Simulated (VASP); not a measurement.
OSZICAR of a VASP run on Al:

**OSZICAR**
```
       N       E                     dE             d eps       ncg     rms           ort
SDA:   1    -0.427387528573E+01   -0.42739E+01    0.00000E+00     6   0.330E-01   0.000E+00
CGA:   2    -0.428765503753E+01   -0.13780E-01   -0.13788E-01     6   0.634E-02  -0.114E-03
SDA:   3    -0.430404986224E+01   -0.16395E-01   -0.16436E-01     6   0.706E-01  -0.144E-01
CGA:   4    -0.441668990442E+01   -0.11264E+00   -0.11818E+00     6   0.512E-01  -0.142E-01
CGA:   5    -0.443071141296E+01   -0.14022E-01   -0.14021E-01     6   0.252E-01  -0.150E-04
CGA:   6    -0.443672992408E+01   -0.60185E-02   -0.60230E-02     6   0.693E-02  -0.226E-04
CGA:   7    -0.443891152916E+01   -0.21816E-02   -0.21813E-02     6   0.323E-02  -0.701E-05
CGA:   8    -0.443988858254E+01   -0.97705E-03   -0.97723E-03     6   0.106E-02   0.277E-05
CGA:   9    -0.444018419472E+01   -0.29561E-03   -0.29578E-03     6   0.306E-03   0.401E-05
CGA:  10    -0.444027510834E+01   -0.90914E-04   -0.91005E-04     6   0.101E-03   0.862E-06
CGA:  11    -0.444030741861E+01   -0.32310E-04   -0.32300E-04     6   0.344E-04  -0.807E-06
CGA:  12    -0.444031822634E+01   -0.10808E-04   -0.10799E-04     6   0.109E-04  -0.820E-06
CGA:  13    -0.444032188071E+01   -0.36544E-05   -0.37648E-05     6   0.430E-05  -0.867E-06
CGA:  14    -0.444032303049E+01   -0.11498E-05   -0.11840E-05     6   0.172E-05   0.524E-06
CGA:  15    -0.444032360277E+01   -0.57228E-06   -0.57149E-06     6   0.585E-06   0.165E-06
   1 F= -.44403236E+01 E0= -.44403236E+01  d E =-.243241E-16  mag=     1.0000
```

### Question
Which electronic solver shows in the log?

### Answer
It is all-band conjugate gradients (CGA; ALGO = All or Conjugate), with steepest-descent steps (SDA) at 1 and 3. The INCAR had ALGO = All.

### Question
How was spin treated?

### Answer
Collinear spin (ISPIN = 2): the summary line carries one mag value, 1.00 μB in the cell.

### Question
Can the final energy be trusted as converged?

### Answer
Self-consistency was reached. It stopped with EDIFF = 1E-6, NELM = 200 (TPSS meta-GGA, plane waves, VASP's PBE PAW potentials (set 64)).

The cell is a free atom in a box. The total moment is held at 1 μB (NUPDOWN = 1), which is the ground-state spin of the Al atom (3s² 3p¹, a doublet).
